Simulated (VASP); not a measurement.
An input for the unnamed code (written as the equivalent of a VASP run, and not itself run):

Unnamed-code input:
```yaml
crystal:
  lattice:
    - [1.8972000, -3.2860460, 0.0000000]
    - [1.8972000, 3.2860460, 0.0000000]
    - [0.0000000, 0.0000000, 5.8140000]
  atoms:
    - { symbol: Mn, position: [0.0000000, 0.0000000, 0.5000000], spin: 3.6 }
    - { symbol: Mn, position: [0.0000000, 0.0000000, 0.0000000], spin: 3.6 }
    - { symbol: As, position: [0.3333330, 0.6666670, 0.2500000] }
    - { symbol: As, position: [0.6666670, 0.3333330, 0.7500000] }
kpoints:
  mp_grid: { grid: [2, 2, 2] }
hamiltonian:
  xc: hse06
  pseudopotentials: { kind: paw }
magnetization: { spin_polarized: true }
scf:
  occupations: { method: methfessel_paxton, width: 0.1 }
  max_iter: 100
output: { forces: true, stress: true, eigenvalues: true }
```

### Question
Write the VASP files for the same calculation (HSE06).

### Answer
One answer among several that fit: 
### POSCAR
```
MnAs
1
    1.8972000000    -3.2860460000     0.0000000000
    1.8972000000     3.2860460000     0.0000000000
    0.0000000000     0.0000000000     5.8140000000
Mn As
2 2
Direct
  0.0000000000   0.0000000000   0.5000000000
  0.0000000000   0.0000000000   0.0000000000
  0.3333330000   0.6666670000   0.2500000000
  0.6666670000   0.3333330000   0.7500000000
```

**INCAR**
```
# general
SYSTEM   = MnAs
PREC     = Accurate
ENCUT    = 400
LREAL    = .FALSE.   # projection in real space or not
LASPH    = .TRUE.   # aspherical one-centre terms
ISYM     = 3

# electronic loop
EDIFF    = 1E-6   # SCF stop (eV)
NELM     = 100   # most electronic steps
ALGO     = Normal   # blocked Davidson
LMAXMIX  = 4   # l cut-off of mixed one-centre charges

# smearing
ISMEAR   = 1   # Methfessel-Paxton
SIGMA    = 0.1

# functional
GGA      = PE   # PBE
LHFCALC  = .TRUE.
AEXX     = 0.25
HFSCREEN = 0.2
PRECFOCK = Fast

# spin
ISPIN    = 2
MAGMOM   = 3.6 3.6 0.0 0.0

# ions
ISIF     = 2

# output
LWAVE    = .FALSE.
LCHARG   = .FALSE.
LORBIT   = 10
```

### KPOINTS
```
Automatic mesh
0
Gamma
2 2 2
0 0 0
```

POTCAR, in this order: Mn_pv As (PBE.64 set). Program: vasp_std.

Limits of the translation: each code has its own PAW files, so the cut-off isn't converted (ENCUT is set for VASP's; basis.ecutwfc is left out, and the unnamed code then takes the one that its files recommend); the unnamed code stops its SCF on the density residual and VASP on the energy change (EDIFF); the unnamed code's hse06 screens at 0.11 per bohr (0.208 per Å), slightly more than HFSCREEN = 0.2.

The compound is MnAs in the NiAs type structure. The cell was not relaxed at this level. The k-mesh is coarse (spacing up to 0.96 per Å, 2π included), so the numbers may not be converged in it.
